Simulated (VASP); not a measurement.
# AlN in VASP: notebook, part 3 of 3

VASP 6.6.1.

## 5. Single point, PBE

INCAR

```
PREC = Accurate ; ENCUT = 520
EDIFF = 1E-7 ; ISMEAR = -1
SIGMA = 0.3275 ; LREAL = F
LASPH = T ; NELM = 100
ALGO = Normal ; ISIF = 2
LWAVE = F ; LCHARG = F
GGA = PE ; NBANDS = 41
```

KPOINTS

```
Automatic mesh
0
Gamma
  4 4 4
```

POSCAR

```
AlN
1.0
    5.2253880000      0.0754520000     -0.0146810000
    0.0754520000      5.6076760000      0.1886370000
   -0.0146810000      0.1886370000      5.5019230000
Al N
7 7
Direct
    0.5361436995      0.0356785183      0.3750923813
    0.0071135489      0.6313591733      0.6202428090
    0.8987949566      0.0276237978      0.7802498144
    0.0616579820      0.2179622249      0.2405690218
    0.1373538782      0.7656713681      0.1076912786
    0.4026830778      0.2170002650      0.7857285097
    0.5302987747      0.5053749781      0.1981461502
    0.2659745896      0.8355630430      0.8456515102
    0.4178212595      0.4628061218      0.4994198235
    0.7320827592      0.7794207650      0.1895146906
    0.4692627426      0.8993316733      0.6615676011
    0.6612361199      0.2278686872      0.0640168576
    0.2262186222      0.4630157550      0.0725094921
    0.9289047756      0.2793242096      0.5324891405
```

Potentials or basis: VASP PAW PBE potentials, release 64 (Al, N).

On the command line:

```bash
cat potpaw_PBE.64/Al/POTCAR potpaw_PBE.64/N/POTCAR > POTCAR
mpirun -np 1 vasp_std > vasp.out
```

OUTCAR:

```text
PREC = Accurate
   ENCUT = 520
   EDIFF = 1E-7
   ISMEAR = -1
   LREAL = F
   LASPH = T
   NELM = 100
   ISIF = 2
   GGA = PE

 ion  position               nearest neighbor table
   1  0.536  0.036  0.375-  11 1.75  10 2.07  12 2.08   6 2.63   4 2.74   7 2.75   3 2.92   4 3.03
                             5 3.04   7 3.19
   2  0.007  0.631  0.620-  14 2.12   8 2.22   9 2.44   3 2.50   5 2.92   5 2.96   6 3.15   4 3.23

   3  0.899  0.028  0.780-  14 1.91   8 2.19  12 2.33  11 2.47   2 2.50   5 2.55   6 2.78   6 2.87
                             1 2.92   4 2.95   4 3.22
   4  0.062  0.218  0.241-  14 1.80  13 1.84  12 2.30   5 2.71   1 2.74   3 2.95   7 2.97   1 3.03
                             6 3.08   5 3.15   7 3.17   3 3.22   2 3.23
   5  0.137  0.766  0.108-   8 1.62  13 1.77  10 2.17   7 2.51   3 2.55   4 2.71   2 2.92   2 2.96
                             1 3.04   4 3.15   6 3.33
   6  0.403  0.217  0.786-  11 1.97   9 2.03  12 2.04   8 2.28  13 2.34   1 2.63   3 2.78   3 2.87
[... 1266 lines left out ...]
------------------------ aborting loop because EDIFF is reached ----------------------------------------

  FORCE on cell =-STRESS in cart. coord.  units (eV):
  Direction    XX          YY          ZZ          XY          YZ          ZX
  --------------------------------------------------------------------------------------
  -------------------------------------------------------------------------------------
  Total       -1.6958626      2.6858990      7.7658529     -3.3560793     -6.7490748      1.5408267
  in kB      -16.8762261     26.7284850     77.2811940    -33.3977251    -67.1628174     15.3334002
  external PRESSURE =      29.0444843 kB  Pullay stress =       0.0000000 kB

 VOLUME and BASIS-vectors are now :
 -----------------------------------------------------------------------------
  energy-cutoff  :      520.00
  volume of cell :      161.00
      direct lattice vectors                 reciprocal lattice vectors
     5.225388000  0.075452000 -0.014681000     0.191412514 -0.002595655  0.000599747
     0.075452000  5.607676000  0.188637000    -0.002595655  0.178568100 -0.006129249
    -0.014681000  0.188637000  5.501923000     0.000599747 -0.006129249  0.181966379

 POSITION                                       TOTAL-FORCE (eV/Angst)
 -----------------------------------------------------------------------------------
      2.79874      0.31128      2.06259         1.849571     -0.413446     -4.379893
      0.07570      3.65800      3.53152         0.935934     -3.206902     -1.317639
      4.68718      0.36991      4.28489        -2.119837      1.769129      0.560411
      0.33510      1.27229      1.36380        -1.175393      0.550574     -0.509848
      0.77392      4.32432      0.73493        -4.656375     -0.418264      6.196011
      2.10901      1.39547      4.35804         0.529814      2.901858      0.896872
      2.80624      2.91137      1.17773         3.854744      0.115944     -0.339695
      1.44045      4.86516      4.80642         3.575711      4.296911     -8.891833
      2.21087      2.72100      2.82894        -1.502485     -1.989889      3.629173
      3.88144      4.46173      1.17898         1.582991     -0.204079      0.748708
      2.51022      5.20336      3.80265        -1.091324      0.192343      4.260191
      3.47147      1.33978      0.38549         1.245483     -0.609284     -1.029924
      1.21595      2.62719      0.48296        -2.664174     -2.641419     -2.346749
      4.86715      1.73689      2.96877        -0.364660     -0.343475      2.524215
 -----------------------------------------------------------------------------------
    total drift:                                0.000125     -0.000274      0.000196

  FREE ENERGIE OF THE ION-ELECTRON SYSTEM (eV)
  ---------------------------------------------------
  free  energy   TOTEN  =       -83.4771796927 eV

  energy  without entropy=      -82.3030355586  energy(sigma->0) =      -82.89010763
```

OSZICAR:

```text
N       E                     dE             d eps       ncg     rms          rms(c)
DAV:   1     0.223047503143E+03    0.22305E+03   -0.25611E+04  2952   0.122E+03
DAV:   2    -0.736448941982E+02   -0.29669E+03   -0.28250E+03  3747   0.239E+02
DAV:   3    -0.978748148926E+02   -0.24230E+02   -0.23902E+02  3656   0.713E+01
DAV:   4    -0.982783325299E+02   -0.40352E+00   -0.40248E+00  3664   0.988E+00
DAV:   5    -0.982854517979E+02   -0.71193E-02   -0.71156E-02  3750   0.129E+00    0.215E+01
DAV:   6    -0.845819147602E+02    0.13704E+02   -0.80747E+01  3498   0.344E+01    0.106E+01
DAV:   7    -0.838887283512E+02    0.69319E+00   -0.14029E+01  3815   0.139E+01    0.615E+00
DAV:   8    -0.835246223405E+02    0.36411E+00   -0.17055E+00  3869   0.683E+00    0.370E+00
DAV:   9    -0.835024716691E+02    0.22151E-01   -0.60479E-01  3824   0.372E+00    0.145E+00
DAV:  10    -0.834782860042E+02    0.24186E-01   -0.14373E-01  3989   0.194E+00    0.663E-01
DAV:  11    -0.834773539213E+02    0.93208E-03   -0.48437E-02  3784   0.101E+00    0.421E-01
DAV:  12    -0.834768794274E+02    0.47449E-03   -0.70748E-03  3637   0.471E-01    0.220E-01
DAV:  13    -0.834771333535E+02   -0.25393E-03   -0.18031E-03  3560   0.204E-01    0.853E-02
DAV:  14    -0.834771743763E+02   -0.41023E-04   -0.21210E-04  3592   0.816E-02    0.308E-02
DAV:  15    -0.834771786978E+02   -0.43215E-05   -0.31467E-05  3648   0.333E-02    0.142E-02
DAV:  16    -0.834771796322E+02   -0.93443E-06   -0.91332E-06  3640   0.146E-02    0.474E-03
DAV:  17    -0.834771797178E+02   -0.85533E-07   -0.18110E-06  4080   0.758E-03    0.194E-03
DAV:  18    -0.834771796927E+02    0.25044E-07   -0.25292E-07  2598   0.300E-03
   1 F= -.83477180E+02 E0= -.82890108E+02  d E =-.117414E+01
```

stdout:

```text
POSCAR found type information on POSCAR AlN
 POSCAR found :  2 types and      14 ions
 scaLAPACK will be used
 LDA part: xc-table for (Slater+PW92), standard interpolation
 POSCAR, INCAR and KPOINTS ok, starting setup
 FFT: planning ... GRIDC
 FFT: planning ... GRID_SOFT
 FFT: planning ... GRID
 WAVECAR not read
 entering main loop
```

Wall time 2.4 min (1 thread of Intel Xeon 6975P-C (Granite Rapids), shared host); peak memory 0.35 GiB.

Results:

| Property | Result |
| --- | --- |
| Free energy | -83.4772 eV |
| Pressure | 2.9 GPa |
| Largest force | 10.503 eV/Å |
| Band gap on the k mesh | zero (band 28 reaches 7.08 eV, above the bottom of band 29 at 6.60 eV) |

Forces on the atoms (eV/Å):
```
Al   1.850 -0.413 -4.380
Al   0.936 -3.207 -1.318
Al  -2.120  1.769  0.560
Al  -1.175  0.551 -0.510
Al  -4.656 -0.418  6.196
Al   0.530  2.902  0.897
Al   3.855  0.116 -0.340
N    3.576  4.297 -8.892
N   -1.502 -1.990  3.629
N    1.583 -0.204  0.749
N   -1.091  0.192  4.260
N    1.245 -0.609 -1.030
N   -2.664 -2.641 -2.347
N   -0.365 -0.343  2.524
```

## 6. Single point, PBE

This run uses another cell than the first one, of 11.60 Å³/atom, 1.009 times its volume.

INCAR

```
SYSTEM = AlN
PREC = Accurate ; ENCUT = 520
EDIFF = 1E-6 ; ISMEAR = 0
SIGMA = 0.02 ; LREAL = .FALSE.
LASPH = .TRUE. ; NELM = 80
ALGO = Normal ; ISIF = 2
LWAVE = .FALSE. ; LCHARG = .FALSE.
GGA = PE ; NBANDS = 41
```

KPOINTS

```
Automatic mesh
0
G
  5 4 4
  0 0 0
```

POSCAR

```
AlN
1.0
    5.1974480000      0.1344770000      0.5179850000
    0.1596110000      5.4109050000     -0.1144990000
    0.5539960000     -0.1345930000      5.8384230000
Al N
7 7
Direct
    0.3003911932      0.8549200685      0.1572852024
    0.0893291032      0.4492302330      0.5484874147
    0.9681598954      0.0849546360      0.8046281085
    0.4053628059      0.4029764516      0.9477714709
    0.8628247263      0.6138439487      0.1048316690
    0.5177202877      0.9779073763      0.5983165296
    0.8498165931      0.1160991419      0.2535513237
    0.0709349497      0.7296490016      0.7932982785
    0.1569507887      0.5323411017      0.2352660356
    0.6082222249      0.8511845295      0.2819584094
    0.3735656112      0.7383861854      0.8257937817
    0.7264774299      0.3108747630      0.0350661446
    0.2757010060      0.2360671011      0.7133423604
    0.8165168130      0.1915873102      0.5631264060
```

Potentials or basis: VASP PAW PBE potentials, release 64 (Al, N).

On the command line:

```bash
cat potpaw_PBE.64/Al/POTCAR potpaw_PBE.64/N/POTCAR > POTCAR
mpirun -np 1 vasp_std > vasp.out
```

Run time: 2.8 min. Hardware: 1 thread of Intel Xeon 6975P-C (Granite Rapids), shared host; peak memory 0.37 GiB.

It converged, with:

```yaml
Free_energy: -95.7146 eV
Pressure: -0.1 GPa
Largest_force: 0.114 eV/Å
Band_gap_on_the_k_mesh: 0.93 eV, indirect (least direct gap 1.43 eV)
```

Forces in eV/Å, atoms in the order of the input:
```
Al  -0.021 -0.052 -0.024
Al   0.028  0.019  0.002
Al   0.020 -0.041  0.047
Al   0.030  0.034  0.010
Al  -0.009  0.008 -0.014
Al  -0.022  0.008  0.033
Al   0.000  0.010 -0.049
N   -0.032 -0.002  0.014
N    0.078  0.035  0.028
N   -0.031 -0.060  0.004
N   -0.011 -0.019  0.023
N   -0.053  0.099  0.021
N    0.011 -0.039 -0.095
N    0.013  0.000  0.000
```

Stress tensor (GPa, compression positive):
```
-0.12 -0.04  0.00
-0.04  0.07  0.07
 0.00  0.07 -0.23
```

Levels at points of the mesh, in eV from the valence-band top:
```
           k point  band 25  band 26  band 27  band 28  band 29  band 30  band 31  band 32
(0.00, 0.00, 0.00)    -2.24    -1.91    -1.80    -0.98     2.60     3.20     3.71     4.06
(0.00, 0.50, 0.00)    -1.99    -1.86    -1.44     0.00     2.13     3.00     3.30     4.11
(0.00, 0.00, 0.50)    -2.18    -2.01    -1.61    -0.50     2.75     3.06     3.48     3.61
(0.00, 0.50, 0.50)    -2.09    -1.79    -1.35    -0.13     2.64     2.99     3.32     4.17
```

## 7. Overview

```tsv
task	cell	k mesh	cutoff (eV)	smearing	gap on the mesh (eV)	pressure (GPa)	largest force (eV/Å)
molecular dynamics	a = 5.226, b = 5.611, c = 5.505 Å, angles 86.1, 90.3, 88.4°, 14 atoms	1 × 1 × 1	520	fermi-dirac 0.131 eV	-	-	-
molecular dynamics	a = 5.226, b = 5.611, c = 5.505 Å, angles 86.1, 90.3, 88.4°, 14 atoms	1 × 1 × 1	520	fermi-dirac 0.05 eV	-	-	-
relaxation of cell and atoms	relaxed from a = 5.226, b = 5.611, c = 5.505 Å, angles 86.1, 90.3, 88.4°, 14 atoms	2 × 2 × 2, shifted	600	gaussian 0.1 eV	2.25	0.0	0.03
single point	a = 5.226, b = 5.611, c = 5.505 Å, angles 86.1, 90.3, 88.4°, 14 atoms	4 × 4 × 4	520	fermi-dirac 0.3275 eV	none	2.9	10.50
single point	a = 5.225, b = 5.414, c = 5.866 Å, angles 92.4, 78.9, 87.0°, 14 atoms	5 × 4 × 4	520	gaussian 0.02 eV	0.93	-0.1	0.11
```

Alike in all rows: level PBE; potentials or basis VASP PAW PBE potentials, release 64 (Al, N); no spin polarisation.

Caveats: some runs use coarse meshes.

Absolute energies hang on the potentials; compare differences alone.
